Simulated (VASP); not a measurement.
# HfTe4Cl6 (P1) in VASP: single point with PBE

Aim: the single point of HfTe4Cl6 with PBE.

Program: VASP 6.6.1. These are calculated values, not measurements. Logs are shortened: lines on timing, memory, paths and dates and some standing lists are left out, and cuts for length are marked.

## (1) The structure

The typed cell holds 11 atoms: a = 6.951 Å, b = 7.048 Å, c = 8.045 Å, α = 73.26°, β = 75.42°, γ = 84.92°.

The cell was built by a generator and needn't be a form met in nature.

## (2) Single point, PBE

The input, INCAR:

```
SYSTEM = HfTe4Cl6
  ALGO = Normal
  EDIFF = 1E-7
  ENCUT = 520
  GGA = PE
  ISIF = 2
  ISMEAR = 0
  LASPH = .TRUE.
  LCHARG = .TRUE.
  LELF = .TRUE.
  LREAL = .FALSE.
  LVHAR = .TRUE.
  LWAVE = .FALSE.
  NBANDS = 49
  NELM = 100
  PREC = Accurate
  SIGMA = 0.1
```

The input, KPOINTS:

```
k-points
0
G
  2 2 2
  0 0 0
```

The input, POSCAR:

```
HfTe4Cl6
1.0
    6.9510640000     -0.0094550000      0.0167620000
    0.6331100000      7.0191120000      0.0346260000
    2.0106880000      2.1083070000      7.4991410000
Cl Hf Te
6 1 4
Direct
    0.1240811518      0.6571320043      0.1064128944
    0.8895851680      0.3555838220      0.9031793545
    0.2216193798      0.0205728401      0.6913890352
    0.7792628949      0.9723284660      0.3290410395
    0.2594492646      0.1080398361      0.1116988098
    0.7623306131      0.8688488738      0.8976948231
    0.0021587523      0.0104354235      0.9941445931
    0.5051901444      0.4120775471      0.2837926911
    0.5221870224      0.5728041642      0.7038911769
    0.2907159531      0.6902866684      0.4605545026
    0.7092587542      0.3142595578      0.5413277138
```

Potentials or basis: VASP PAW PBE potentials, release 64 (Cl, Hf_pv, Te).

Run with:

```bash
$ cat potpaw_PBE.64/Cl/POTCAR potpaw_PBE.64/Hf_pv/POTCAR potpaw_PBE.64/Te/POTCAR > POTCAR
$ mpirun -np 1 vasp_std > vasp.out
```

OUTCAR:

```text
SYSTEM = HfTe4Cl6
   EDIFF = 1E-7
   ENCUT = 520
   GGA = PE
   ISIF = 2
   ISMEAR = 0
   LASPH = .TRUE.
   LREAL = .FALSE.
   NELM = 100
   PREC = Accurate

 ion  position               nearest neighbor table
   1  0.124  0.657  0.106-   7 2.54
   2  0.890  0.356  0.903-   7 2.45
   3  0.222  0.021  0.691-   7 2.51
   4  0.779  0.972  0.329-   7 2.70
   5  0.259  0.108  0.112-   7 2.45
   6  0.762  0.869  0.898-   7 2.40
   7  0.002  0.010  0.994-   6 2.40   2 2.45   5 2.45   3 2.51   1 2.54   4 2.70
   8  0.505  0.412  0.284-  11 2.70  10 2.85
   9  0.522  0.573  0.704-  11 2.61  10 2.74
  10  0.291  0.690  0.461-   9 2.74   8 2.85
  11  0.709  0.314  0.541-   9 2.61   8 2.70

  LATTYP: Found a triclinic cell.
 ALAT       =     6.9510906406
 B/A-ratio  =     1.3596139426
 C/A-ratio  =     1.5126491664
 COS(alpha) =     0.0090228319
 COS(beta)  =     0.5277289111
 COS(gamma) =     0.6695144601

  Lattice vectors:

 A1 = (   6.9510640000,  -0.0094550000,   0.0167620000)
 A2 = (   6.3179540000,  -7.0285670000,  -0.0178640000)
 A3 = (   5.5734860000,   4.9013500000,  -7.4477530000)

Analysis of symmetry for initial positions (statically):
=====================================================================
 Subroutine PRICEL returns:
 Original cell was already a primitive cell.

 Routine SETGRP: Setting up the symmetry group for a
 triclinic supercell.

 Subroutine GETGRP returns: Found  1 space group operations
 (whereof  1 operations were pure point group operations)
 out of a pool of  2 trial point group operations.

The static configuration has the point symmetry C_1 .

Analysis of symmetry for dynamics (positions and initial velocities):
=====================================================================
 Subroutine PRICEL returns:
 Original cell was already a primitive cell.

 Routine SETGRP: Setting up the symmetry group for a
 triclinic supercell.

 Subroutine GETGRP returns: Found  1 space group operations
 (whereof  1 operations were pure point group operations)
 out of a pool of  2 trial point group operations.

The dynamic configuration has the point symmetry C_1 .

 Subroutine INISYM returns: Found  1 space group operations
 (whereof  1 operations are pure point group operations),
 and found     1 'primitive' translations

----------------------------------------------------------------------------------------

                                     Primitive cell

  volume of cell :     365.2079

  direct lattice vectors                    reciprocal lattice vectors
     6.951064000 -0.009455000  0.016762000     0.143929819 -0.012809578 -0.034989532
     0.633110000  7.019112000  0.034626000     0.000290913  0.142640135 -0.040179820
     2.010688000  2.108307000  7.499141000    -0.000323054 -0.000629985  0.133612338

  length of vectors
     6.951090641  7.047691856  8.045181190     0.148674629  0.148191467  0.133614214

  position of ions in fractional coordinates (direct lattice)
     0.124081152  0.657132004  0.106412894
     0.889585168  0.355583822  0.903179354
     0.221619380  0.020572840  0.691389035
     0.779262895  0.972328466  0.329041039
     0.259449265  0.108039836  0.111698810
     0.762330613  0.868848874  0.897694823
     0.002158752  0.010435423  0.994144593
     0.505190144  0.412077547  0.283792691
     0.522187022  0.572804164  0.703891177
     0.290715953  0.690286668  0.460554503
     0.709258754  0.314259558  0.541327714

  ion indices of the primitive-cell ions
   primitive index   ion index
                 1           1
                 2           2
                 3           3
                 4           4
                 5           5
                 6           6
                 7           7
                 8           8
                 9           9
                10          10
                11          11

----------------------------------------------------------------------------------------

 KPOINTS: k-points

Automatic generation of k-mesh.
 Grid dimensions read from file:
 generate k-points for:    2    2    2

 Generating k-lattice:

  Cartesian coordinates                     Fractional coordinates (reciprocal lattice)
     0.071964909 -0.006404789 -0.017494766     0.500000000  0.000000000 -0.000000000
     0.000145457  0.071320068 -0.020089910     0.000000000  0.500000000  0.000000000
    -0.000161527 -0.000314992  0.066806169     0.000000000  0.000000000  0.500000000

  Length of vectors
     0.074337315  0.074095733  0.066807107

  Shift w.r.t. Gamma in fractional coordinates (k-lattice)
     0.000000000  0.000000000  0.000000000

 Subroutine IBZKPT returns following result:
 ===========================================

 Found      8 irreducible k-points:

 Following reciprocal coordinates:
            Coordinates               Weight
  0.000000  0.000000  0.000000      1.000000
  0.500000  0.000000  0.000000      1.000000
  0.000000  0.500000  0.000000      1.000000
  0.500000  0.500000  0.000000      1.000000
 -0.000000  0.000000  0.500000      1.000000
  0.500000 -0.000000  0.500000      1.000000
 -0.000000  0.500000  0.500000      1.000000
  0.500000  0.500000  0.500000      1.000000
   k-points           NKPTS =      8   k-points in BZ     NKDIM =      8   number of bands    NBANDS=     49
   number of dos      NEDOS =    301   number of ions     NIONS =     11
   total plane-waves  NPLWV = 174960
   dimension x,y,z NGX =    54 NGY =   54 NGZ =   60
   dimension x,y,z NGXF=   108 NGYF=  108 NGZF=  120
   ions per type =               6   1   4
   NGX,Y,Z   is equivalent  to a cutoff of  12.91, 12.74, 12.40 a.u.
   NGXF,Y,Z  is equivalent  to a cutoff of  25.83, 25.48, 24.80 a.u.
 SYSTEM =  HfTe4Cl6
   PREC   = accura    normal or accurate (medium, high low for compatibility)
   ISTART =      0    job   : 0-new  1-cont  2-samecut
   ICHARG =      2    charge: 1-file 2-atom 10-const
   ISPIN  =      1    spin polarized calculation?
   LNONCOLLINEAR =      F non collinear calculations
   LSORBIT =      F    spin-orbit coupling
   LASPH  =      T    aspherical Exc in radial PAW
   ENCUT  =  520.0 eV  38.22 Ry    6.18 a.u.  12.92 13.10 14.96*2*pi/ulx,y,z
   NELM   =    100;   NELMIN=  2; NELMDL= -5     # of ELM steps
   EDIFF  = 0.1E-06   stopping-criterion for ELM
   LREAL  =      F    real-space projection
   EDIFFG = 0.1E-05   stopping-criterion for IOM
   NSW    =      0    number of steps for IOM
   IBRION =     -1    ionic relax: 0-MD 1-quasi-New 2-CG
   NFREE  =      0    steps in history (QN), initial steepest desc. (CG)
   ISIF   =      2    stress and relaxation
   ISYM   =      2    0-nonsym 1-usesym 2-fastsym
   POTIM  = 0.5000    time-step for ionic-motion
   TEBEG  =    0.0;   TEEND  =   0.0 temperature during run
   PSTRESS=    0.0 pullay stress
   NELECT =      76.0000    total number of electrons
   NUPDOWN=      -1.0000    fix difference up-down
   EMIN   =  10.00;   EMAX   =-10.00  energy-range for DOS
   EFERMI =   0.00;   METHOD = LEGACY
   ISMEAR =     0;   SIGMA  =   0.10  broadening in eV -4-tet -1-fermi 0-gaus
   EFERMI_NEDOS =   21; number of points for ismear=-14 and -15
   IALGO  =     38    algorithm
   IMIX   =      4    mixing-type and parameters
     AMIX     =   0.40;   BMIX     =  1.00
     AMIX_MAG =   1.60;   BMIX_MAG =  1.00
  volume/ion in A,a.u.               =      33.20       224.05
  Fermi-wavevector in a.u.,A,eV,Ry     =   0.970136  1.833291 12.805313  0.941164
  Thomas-Fermi vector in A             =   2.100246
   LORBIT       =      0    0 simple, 1 ext, 2 COOP (PROOUT), +10 PAW based schemes
   GGA     = PE    functional components
   LHFCALC =     F    Hartree Fock is set to
   AEXX    =    0.0000 exact exchange contribution
   IVDW    =     0    specifies the selected vdW correction
   LEPSILON=     F    determine dielectric tensor
   LRPA    =     F    only Hartree local field effects (RPA)
 non-spin polarized calculation
 Gauss-broadening in eV      SIGMA  =   0.10
  energy-cutoff  :      520.00
  volume of cell :      365.21
 maximum number of plane-waves:      9852
 NGX is ok and might be reduce to    54
   NGX = 25   NGY = 27   NGZ = 29

 number of electron      75.9999998 magnetization

 Free energy of the ion-electron system (eV)
  ---------------------------------------------------
  ext. energy  EPLUGINS =         0.00000000
  ---------------------------------------------------
  free energy    TOTEN  =       -43.73873215 eV

  energy without entropy =      -43.73873215  energy(sigma->0) =      -43.73873215

 E-fermi :   1.7894     XC(G=0):  -8.0146

 val. band max:        1.2274967273   @ k =   0.5000   0.0000   0.0000
 cond. band min:       2.3278390812   @ k =   0.5000   0.5000   0.5000
 fundamental gap:      1.1003423539
 Fermi energy:         1.7893605828

 k-point     1 :       0.0000    0.0000    0.0000
  band No.  band energies     occupation
      1     -29.4584      2.00000
      2     -29.4337      2.00000
      3     -29.3918      2.00000
      4     -12.8436      2.00000
      5     -12.4597      2.00000
      6     -12.2685      2.00000
[... 41 lines left out ...]
     48       7.1830      0.00000
     49       7.4892      0.00000

 k-point     2 :       0.5000    0.0000    0.0000
  band No.  band energies     occupation
      1     -29.4584      2.00000
      2     -29.4337      2.00000
      3     -29.3918      2.00000
      4     -12.7911      2.00000
      5     -12.4568      2.00000
      6     -12.2715      2.00000
[... 304 lines left out ...]
 k-point     8 :       0.5000    0.5000    0.5000
  band No.  band energies     occupation
      1     -29.4584      2.00000
      2     -29.4337      2.00000
      3     -29.3918      2.00000
      4     -12.7200      2.00000
      5     -12.4844      2.00000
      6     -12.2859      2.00000
[... 41 lines left out ...]
     48       7.2739      0.00000
     49       7.8145      0.00000

------------------------ aborting loop because EDIFF is reached ----------------------------------------

  FORCE on cell =-STRESS in cart. coord.  units (eV):
  Direction    XX          YY          ZZ          XY          YZ          ZX
  --------------------------------------------------------------------------------------
  -------------------------------------------------------------------------------------
  Total        0.5882165     -1.1867331     -3.6264054      0.9975049     -1.6273740     -0.5831764
  in kB        2.5805221     -5.2062314    -15.9091421      4.3760819     -7.1393352     -2.5584112
  external PRESSURE =      -6.1782838 kB  Pullay stress =       0.0000000 kB

 VOLUME and BASIS-vectors are now :
 -----------------------------------------------------------------------------
  energy-cutoff  :      520.00
  volume of cell :      365.21
      direct lattice vectors                 reciprocal lattice vectors
     6.951064000 -0.009455000  0.016762000     0.143929819 -0.012809578 -0.034989532
     0.633110000  7.019112000  0.034626000     0.000290913  0.142640135 -0.040179820
     2.010688000  2.108307000  7.499141000    -0.000323054 -0.000629985  0.133612338

 POSITION                                       TOTAL-FORCE (eV/Angst)
 -----------------------------------------------------------------------------------
      1.49250      4.83566      0.82284         0.023371      0.333589      0.110345
      8.22470      4.39165      6.80029        -0.085322     -0.321334     -0.078326
      2.94368      1.59997      5.18925        -0.014442      0.238514      0.483903
      6.69390      7.51123      2.51426         0.136698      0.024531     -0.963049
      2.09644      0.99139      0.84574        -0.091739     -0.007968     -0.304726
      7.65407      7.98396      6.77480        -0.254097      0.223313      0.211828
      2.02053      2.16919      7.45563         0.425445     -0.429475      0.535800
      4.34312      3.48596      2.15094        -0.437632      0.765114      0.475846
      5.40771      5.49966      5.30717        -0.634002      0.909087      0.376684
      3.38384      5.81344      3.48254         0.319293     -0.655726     -0.406125
      6.21750      3.34040      4.08226         0.612427     -1.079645     -0.442181
 -----------------------------------------------------------------------------------
    total drift:                                0.000458      0.000203      0.000046

  FREE ENERGIE OF THE ION-ELECTRON SYSTEM (eV)
  ---------------------------------------------------
  free  energy   TOTEN  =       -43.7387321486 eV

  energy  without entropy=      -43.7387321486  energy(sigma->0) =      -43.73873215
```

Run time: 2.7 min. Hardware: 1 thread of Intel Xeon Platinum 8488C (Sapphire Rapids), shared host; peak memory 0.48 GiB.

Results:

```
Free energy            : -43.7387 eV
Pressure               : -0.6 GPa
Largest force          : 1.318 eV/Å
Band gap on the k mesh : 1.10 eV, indirect (least direct gap 1.13 eV)
```

Forces in eV/Å, atoms in the order of the input:
```
Cl   0.023  0.334  0.110
Cl  -0.085 -0.321 -0.078
Cl  -0.014  0.239  0.484
Cl   0.137  0.025 -0.963
Cl  -0.092 -0.008 -0.305
Cl  -0.254  0.223  0.212
Hf   0.425 -0.429  0.536
Te  -0.438  0.765  0.476
Te  -0.634  0.909  0.377
Te   0.319 -0.656 -0.406
Te   0.612 -1.080 -0.442
```

Stress tensor (GPa, compression positive):
```
 0.26  0.44 -0.26
 0.44 -0.52 -0.71
-0.26 -0.71 -1.59
```

Caveat: the k mesh is coarse (spacing up to 0.47 Å⁻¹), so the values aren't converged; spin-orbit coupling is left out, which moves the levels of the heavy elements; forces of over 1 eV/Å show positions far from the minimum, so gaps and moduli don't describe the material at rest.
